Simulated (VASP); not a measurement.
# TmSi2 (Fm-3m) in VASP: further runs

TmSi2 is run at these levels: PBE; tasks: single point.

Program: VASP 6.6.1. These are calculated values, not measurements. Logs are shortened: lines on timing, memory, paths and dates and some standing lists are left out, and cuts for length are marked.

**1. The cell of the first run**

The structure is cubic, space group Fm-3m (No. 225). The conventional cell has a = 6.542 Å, b = 6.542 Å, c = 6.542 Å, α = 90.00°, β = 90.00°, γ = 90.00°. Within 3.7 Å of Tm (site symmetry m-3m) lie 8 Si at 2.83 Å. Si (site symmetry -43m) has 4 Tm at 2.83 Å and 6 Si at 3.27 Å within 3.7 Å.

The cell was generated, and may not be a known phase.

**2. Single point, PBE**

File INCAR:

```
PREC     = Accurate       # precision mode
ENCUT    = 500            # plane-wave cutoff, eV
EDIFF    = 1E-6           # SCF threshold, eV
ISMEAR   = 0              # smearing method
SIGMA    = 0.1            # smearing width, eV
LREAL    = False          # projectors in reciprocal space
LASPH    = True           # aspherical terms in the spheres
NELM     = 200            # most SCF steps
ALGO     = Normal         # electronic algorithm
ISIF     = 2              # what is computed and relaxed
LWAVE    = False          # write WAVECAR
LCHARG   = True           # write CHGCAR
GGA      = PE             # functional
LELF     = True           # ELF
LVHAR    = True         
NBANDS   = 16             # bands
GGA_COMPAT= False        
LMAXMIX  = 6              # l up to which the mixer works
```

File KPOINTS:

```
regular mesh
0
Gamma
  4 4 4
```

File POSCAR:

```
TmSi2
1.0
    0.0000000000      3.2711813126      3.2711813126
    3.2711813126      0.0000000000      3.2711813126
    3.2711813126      3.2711813126      0.0000000000
Tm Si
1 2
Direct
    0.0000000000      0.0000000000      0.0000000000
    0.2500000000      0.2500000000      0.2500000000
    0.7500000000      0.7500000000      0.7500000000
```

Potentials or basis: VASP PAW PBE potentials, release 64 (Tm_3, Si), 4f in core.

Launch:

```sh
$ cat potpaw_PBE.64/Tm_3/POTCAR potpaw_PBE.64/Si/POTCAR > POTCAR
$ mpirun -np 1 vasp_std > vasp.out
```

OUTCAR:

```text
PREC = Accurate
   ENCUT = 500
   EDIFF = 1E-6
   ISMEAR = 0
   LREAL = False
   LASPH = True
   NELM = 200
   ISIF = 2
   GGA = PE

 ion  position               nearest neighbor table
   1  0.000  0.000  0.000-   2 2.83   3 2.83   3 2.83   3 2.83   3 2.83   2 2.83   2 2.83   2 2.83

   2  0.250  0.250  0.250-   1 2.83   1 2.83   1 2.83   1 2.83
   3  0.750  0.750  0.750-   1 2.83   1 2.83   1 2.83   1 2.83

  LATTYP: Found a face centered cubic cell.
 ALAT       =     6.5423626252

  Lattice vectors:

 A1 = (   0.0000000000,   3.2711813126,   3.2711813126)
 A2 = (   3.2711813126,   0.0000000000,   3.2711813126)
 A3 = (   3.2711813126,   3.2711813126,   0.0000000000)

Analysis of symmetry for initial positions (statically):
=====================================================================
 Subroutine PRICEL returns:
 Original cell was already a primitive cell.

 Routine SETGRP: Setting up the symmetry group for a
 face centered cubic supercell.

 Subroutine GETGRP returns: Found 48 space group operations
 (whereof 48 operations were pure point group operations)
 out of a pool of 48 trial point group operations.

The static configuration has the point symmetry O_h .

Analysis of symmetry for dynamics (positions and initial velocities):
=====================================================================
 Subroutine PRICEL returns:
 Original cell was already a primitive cell.

 Routine SETGRP: Setting up the symmetry group for a
 face centered cubic supercell.

 Subroutine GETGRP returns: Found 48 space group operations
 (whereof 48 operations were pure point group operations)
 out of a pool of 48 trial point group operations.

The dynamic configuration has the point symmetry O_h .

 Subroutine INISYM returns: Found 48 space group operations
 (whereof 48 operations are pure point group operations),
 and found     1 'primitive' translations

----------------------------------------------------------------------------------------

                                     Primitive cell

  volume of cell :      70.0074

  direct lattice vectors                    reciprocal lattice vectors
     0.000000000  3.271181313  3.271181313    -0.152849981  0.152849981  0.152849981
     3.271181313  0.000000000  3.271181313     0.152849981 -0.152849981  0.152849981
     3.271181313  3.271181313  0.000000000     0.152849981  0.152849981 -0.152849981

  length of vectors
     4.626148977  4.626148977  4.626148977     0.264743932  0.264743932  0.264743932

  position of ions in fractional coordinates (direct lattice)
     0.000000000  0.000000000  0.000000000
     0.250000000  0.250000000  0.250000000
     0.750000000  0.750000000  0.750000000

  ion indices of the primitive-cell ions
   primitive index   ion index
                 1           1
                 2           2
                 3           3

----------------------------------------------------------------------------------------

 KPOINTS: regular mesh

Automatic generation of k-mesh.
 Grid dimensions read from file:
 generate k-points for:    4    4    4

 Generating k-lattice:

  Cartesian coordinates                     Fractional coordinates (reciprocal lattice)
    -0.038212495  0.038212495  0.038212495     0.250000000  0.000000000  0.000000000
     0.038212495 -0.038212495  0.038212495     0.000000000  0.250000000  0.000000000
     0.038212495  0.038212495 -0.038212495     0.000000000  0.000000000  0.250000000

  Length of vectors
     0.066185983  0.066185983  0.066185983

  Shift w.r.t. Gamma in fractional coordinates (k-lattice)
     0.000000000  0.000000000  0.000000000

 Subroutine IBZKPT returns following result:
 ===========================================

 Found      8 irreducible k-points:

 Following reciprocal coordinates:
            Coordinates               Weight
  0.000000  0.000000  0.000000      1.000000
  0.250000  0.000000  0.000000      8.000000
  0.500000  0.000000  0.000000      4.000000
  0.250000  0.250000  0.000000      6.000000
  0.500000  0.250000  0.000000     24.000000
 -0.250000  0.250000  0.000000     12.000000
  0.500000  0.500000  0.000000      3.000000
 -0.250000  0.500000  0.250000      6.000000
   k-points           NKPTS =      8   k-points in BZ     NKDIM =      8   number of bands    NBANDS=     16
   number of dos      NEDOS =    301   number of ions     NIONS =      3
   total plane-waves  NPLWV =  46656
   dimension x,y,z NGX =    36 NGY =   36 NGZ =   36
   dimension x,y,z NGXF=    72 NGYF=   72 NGZF=   72
   ions per type =               1   2
   NGX,Y,Z   is equivalent  to a cutoff of  12.94, 12.94, 12.94 a.u.
   NGXF,Y,Z  is equivalent  to a cutoff of  25.87, 25.87, 25.87 a.u.
 SYSTEM =  unknown system
   PREC   = accura    normal or accurate (medium, high low for compatibility)
   ISTART =      0    job   : 0-new  1-cont  2-samecut
   ICHARG =      2    charge: 1-file 2-atom 10-const
   ISPIN  =      1    spin polarized calculation?
   LNONCOLLINEAR =      F non collinear calculations
   LSORBIT =      F    spin-orbit coupling
   LASPH  =      T    aspherical Exc in radial PAW
   ENCUT  =  500.0 eV  36.75 Ry    6.06 a.u.   8.43  8.43  8.43*2*pi/ulx,y,z
   NELM   =    200;   NELMIN=  2; NELMDL= -5     # of ELM steps
   EDIFF  = 0.1E-05   stopping-criterion for ELM
   LREAL  =      F    real-space projection
   EDIFFG = 0.1E-04   stopping-criterion for IOM
   NSW    =      0    number of steps for IOM
   IBRION =     -1    ionic relax: 0-MD 1-quasi-New 2-CG
   NFREE  =      0    steps in history (QN), initial steepest desc. (CG)
   ISIF   =      2    stress and relaxation
   ISYM   =      2    0-nonsym 1-usesym 2-fastsym
   POTIM  = 0.5000    time-step for ionic-motion
   TEBEG  =    0.0;   TEEND  =   0.0 temperature during run
   PSTRESS=    0.0 pullay stress
   NELECT =      17.0000    total number of electrons
   NUPDOWN=      -1.0000    fix difference up-down
   EMIN   =  10.00;   EMAX   =-10.00  energy-range for DOS
   EFERMI =   0.00;   METHOD = LEGACY
   ISMEAR =     0;   SIGMA  =   0.10  broadening in eV -4-tet -1-fermi 0-gaus
   EFERMI_NEDOS =   21; number of points for ismear=-14 and -15
   IALGO  =     38    algorithm
   IMIX   =      4    mixing-type and parameters
     AMIX     =   0.40;   BMIX     =  1.00
     AMIX_MAG =   1.60;   BMIX_MAG =  1.00
  volume/ion in A,a.u.               =      23.34       157.48
  Fermi-wavevector in a.u.,A,eV,Ry     =   1.021355  1.930080 14.193123  1.043165
  Thomas-Fermi vector in A             =   2.154975
   LORBIT       =      0    0 simple, 1 ext, 2 COOP (PROOUT), +10 PAW based schemes
   GGA     = PE    functional components
   LHFCALC =     F    Hartree Fock is set to
   AEXX    =    0.0000 exact exchange contribution
   IVDW    =     0    specifies the selected vdW correction
   LEPSILON=     F    determine dielectric tensor
   LRPA    =     F    only Hartree local field effects (RPA)
 non-spin polarized calculation
 Gauss-broadening in eV      SIGMA  =   0.10
  energy-cutoff  :      500.00
  volume of cell :       70.01
 maximum number of plane-waves:      1812
 NGX is ok and might be reduce to    36
   NGX = 17   NGY = 17   NGZ = 17

 number of electron      16.9999999 magnetization

 Free energy of the ion-electron system (eV)
  ---------------------------------------------------
  ext. energy  EPLUGINS =         0.00000000
  ---------------------------------------------------
  free energy    TOTEN  =       -14.78350154 eV

  energy without entropy =      -14.76779911  energy(sigma->0) =      -14.77565033

 E-fermi :   4.7196     XC(G=0):  -9.6703

 val. band max:        4.4621112549   @ k =   0.5000   0.0000   0.0000
 cond. band min:       4.7275585702   @ k =   0.5000   0.0000   0.0000
 fundamental gap:      0.2654473153
 Fermi energy:         4.7195745686

 k-point     1 :       0.0000    0.0000    0.0000
  band No.  band energies     occupation
      1     -20.7541      2.00000
      2     -20.7541      2.00000
      3     -20.7541      2.00000
      4      -5.4139      2.00000
      5       0.4823      2.00000
      6       1.7052      2.00000
      7       1.7052      2.00000
      8       1.7052      2.00000
      9       5.9405      0.00000
     10       5.9405      0.00000
     11       7.2050      0.00000
     12       7.2050      0.00000
     13       7.2050      0.00000
     14       9.3505      0.00000
     15       9.3505      0.00000
     16       9.3505      0.00000

 k-point     2 :       0.2500    0.0000    0.0000
  band No.  band energies     occupation
      1     -20.7791      2.00000
      2     -20.7578      2.00000
      3     -20.7578      2.00000
      4      -4.7591      2.00000
      5      -1.2878      2.00000
      6       2.0626      2.00000
      7       2.0626      2.00000
      8       3.8235      2.00000
      9       4.7667      0.50471
     10       4.7667      0.50470
     11       5.4520      0.00000
     12       7.7921      0.00000
     13       7.7921      0.00000
     14       8.0412      0.00000
     15      10.2142      0.00000
     16      10.2142      0.00000

 k-point     3 :       0.5000    0.0000    0.0000
  band No.  band energies     occupation
      1     -20.8039      2.00000
      2     -20.7615      2.00000
      3     -20.7615      2.00000
      4      -3.5475      2.00000
      5      -2.6847      2.00000
      6       2.4261      2.00000
      7       2.4261      2.00000
      8       3.6870      2.00000
      9       4.4621      1.99973
     10       4.4621      1.99973
     11       4.7276      0.91010
     12       6.8332      0.00000
     13       6.8332      0.00000
     14      10.1388      0.00000
     15      11.5052      0.00000
     16      12.1817      0.00000

 k-point     4 :       0.2500    0.2500    0.0000
  band No.  band energies     occupation
      1     -20.7796      2.00000
      2     -20.7629      2.00000
      3     -20.7629      2.00000
      4      -4.5260      2.00000
      5      -1.3788      2.00000
      6       1.9665      2.00000
      7       1.9665      2.00000
      8       2.5596      2.00000
      9       4.9980      0.00008
     10       6.5814      0.00000
     11       6.5999      0.00000
     12       6.6646      0.00000
     13       6.6646      0.00000
     14       9.3090      0.00000
     15       9.3090      0.00000
     16       9.8920      0.00000

 k-point     5 :       0.5000    0.2500    0.0000
  band No.  band energies     occupation
      1     -20.7964      2.00000
      2     -20.7744      2.00000
      3     -20.7666      2.00000
      4      -3.3262      2.00000
      5      -2.3686      2.00000
      6       1.1222      2.00000
      7       2.1414      2.00000
      8       2.4172      2.00000
      9       4.8974      0.01192
     10       5.2713      0.00000
     11       6.7550      0.00000
     12       7.1071      0.00000
     13       7.2697      0.00000
     14      10.0475      0.00000
     15      10.8635      0.00000
     16      10.9096      0.00000

 k-point     6 :      -0.2500    0.2500    0.0000
  band No.  band energies     occupation
      1     -20.7899      2.00000
      2     -20.7755      2.00000
      3     -20.7615      2.00000
      4      -3.8066      2.00000
      5      -2.1160      2.00000
      6       1.3484      2.00000
      7       2.9470      2.00000
      8       3.0752      2.00000
      9       3.2555      2.00000
     10       5.6619      0.00000
     11       6.5526      0.00000
     12       6.7252      0.00000
     13       8.0155      0.00000
     14       9.0383      0.00000
     15      10.5888      0.00000
     16      11.1939      0.00000

 k-point     7 :       0.5000    0.5000    0.0000
  band No.  band energies     occupation
      1     -20.8044      2.00000
      2     -20.7718      2.00000
      3     -20.7718      2.00000
      4      -2.9137      2.00000
      5      -2.1766      2.00000
      6      -0.1808      2.00000
      7       2.4267      2.00000
      8       2.4267      2.00000
      9       5.2644      0.00000
     10       5.3897      0.00000
     11       5.3897      0.00000
     12       7.7128      0.00000
     13       9.1195      0.00000
     14      10.4838      0.00000
     15      10.8998      0.00000
     16      11.2049      0.00000

 k-point     8 :      -0.2500    0.5000    0.2500
  band No.  band energies     occupation
      1     -20.7881      2.00000
      2     -20.7881      2.00000
      3     -20.7719      2.00000
      4      -2.6031      2.00000
      5      -2.6031      2.00000
      6       0.5385      2.00000
      7       0.9865      2.00000
      8       3.8303      2.00000
      9       3.8303      2.00000
     10       5.4459      0.00000
     11       6.8820      0.00000
     12       7.6219      0.00000
     13       8.6256      0.00000
     14      10.0827      0.00000
     15      10.0827      0.00000
     16      11.7457      0.00000

------------------------ aborting loop because EDIFF is reached ----------------------------------------

  FORCE on cell =-STRESS in cart. coord.  units (eV):
  Direction    XX          YY          ZZ          XY          YZ          ZX
  --------------------------------------------------------------------------------------
  -------------------------------------------------------------------------------------
  Total        0.0261259      0.0261259      0.0261259      0.0000000     -0.0000000     -0.0000000
  in kB        0.5979133      0.5979133      0.5979133      0.0000000     -0.0000000     -0.0000000
  external PRESSURE =       0.5979133 kB  Pullay stress =       0.0000000 kB

 VOLUME and BASIS-vectors are now :
 -----------------------------------------------------------------------------
  energy-cutoff  :      500.00
  volume of cell :       70.01
      direct lattice vectors                 reciprocal lattice vectors
     0.000000000  3.271181313  3.271181313    -0.152849981  0.152849981  0.152849981
     3.271181313  0.000000000  3.271181313     0.152849981 -0.152849981  0.152849981
     3.271181313  3.271181313  0.000000000     0.152849981  0.152849981 -0.152849981

 POSITION                                       TOTAL-FORCE (eV/Angst)
 -----------------------------------------------------------------------------------
      0.00000      0.00000      0.00000        -0.000000      0.000000     -0.000000
      1.63559      1.63559      1.63559        -0.000000     -0.000000     -0.000000
      4.90677      4.90677      4.90677         0.000000      0.000000      0.000000
 -----------------------------------------------------------------------------------
    total drift:                               -0.000000      0.000000      0.000000

  FREE ENERGIE OF THE ION-ELECTRON SYSTEM (eV)
  ---------------------------------------------------
  free  energy   TOTEN  =       -14.7835015448 eV

  energy  without entropy=      -14.7677991141  energy(sigma->0) =      -14.77565033
```

Run time: 12 s. Hardware: 1 thread of Intel Xeon Platinum 8259CL at 2.50GHz (Skylake/Cascade Lake), shared host; peak memory 0.2 GiB.

What came out:

```
Free energy            : -14.7835 eV
Pressure               : 0.1 GPa
Band gap on the k mesh : zero (an odd number of electrons rules out a gap without spin polarisation)
```

Caveat: the k points lie up to 0.42 Å⁻¹ apart, too coarse for converged energies and pressures of a metal; spin-orbit coupling is left out, which moves the levels of the heavy elements; the 4f electrons are frozen in the core, so they carry no moment and show no levels; an odd number of electrons without spin polarisation forces a metal; a magnetic or distorted state may lie lower.

**3. Single point, PBE**

This run uses another cell than the first one, of 33.27 Å³/atom.

File INCAR:

```
SYSTEM = TmSi2
  ALGO = Normal
  EDIFF = 1E-6
  ENCUT = 500
  GGA = PE
  GGA_COMPAT = .False.
  ISIF = 2
  ISMEAR = 0
  LASPH = .True.
  LCHARG = .False.
  LMAXMIX = 6
  LREAL = .False.
  LWAVE = .False.
  NBANDS = 16
  NELM = 200
  PREC = Accurate
  SIGMA = 0.1
```

File KPOINTS:

```
k-points
0
Gamma
  4 4 4
  0 0 0
```

File POSCAR:

```
TmSi2
1.0
    0.0000000000      3.6817728000      3.6817728000
    3.6817728000      0.0000000000      3.6817728000
    3.6817728000      3.6817728000      0.0000000000
Tm Si
1 2
Direct
    0.0000000000      0.0000000000      0.0000000000
    0.2500000000      0.2500000000      0.2500000000
    0.7500000000      0.7500000000      0.7500000000
```

Potentials or basis: VASP PAW PBE potentials, release 64 (Tm_3, Si), 4f in core.

Launch:

```sh
$ cat potpaw_PBE.64/Tm_3/POTCAR potpaw_PBE.64/Si/POTCAR > POTCAR
$ mpirun -np 1 vasp_std > vasp.out
```

Run time: 17 s. Hardware: 1 thread of Intel Xeon Platinum 8259CL at 2.50GHz (Skylake/Cascade Lake), shared host; peak memory 0.23 GiB.

The run converged. Its results:

```
Free energy            : -13.4708 eV
Pressure               : -10.7 GPa
Band gap on the k mesh : zero (an odd number of electrons rules out a gap without spin polarisation)
```

Levels at points of the mesh, in eV from the Fermi level:
```csv
k point,band 5,band 6,band 7,band 8,band 9,band 10,band 11,band 12
"(0.00, 0.00, 0.00)",-4.96,-1.88,-1.88,-1.88,1.61,1.61,1.76,1.76
"(0.50, 0.00, 0.00)",-6.72,-1.28,-1.28,-1.21,-0.15,-0.15,-0.06,2.08
"(0.50, 0.50, 0.00)",-6.28,-3.51,-1.63,-1.63,0.70,0.70,0.87,2.57
```

Caveat: the k points lie up to 0.37 Å⁻¹ apart, too coarse for converged energies and pressures of a metal; spin-orbit coupling is left out, which moves the levels of the heavy elements; the 4f electrons are frozen in the core, so they carry no moment and show no levels; an odd number of electrons without spin polarisation forces a metal; a magnetic or distorted state may lie lower. Spin polarisation is off, so any magnetic state and its effect on volume and gap are missing.

The gap in the log of VASP goes by the Fermi energy; the results here count the filled bands.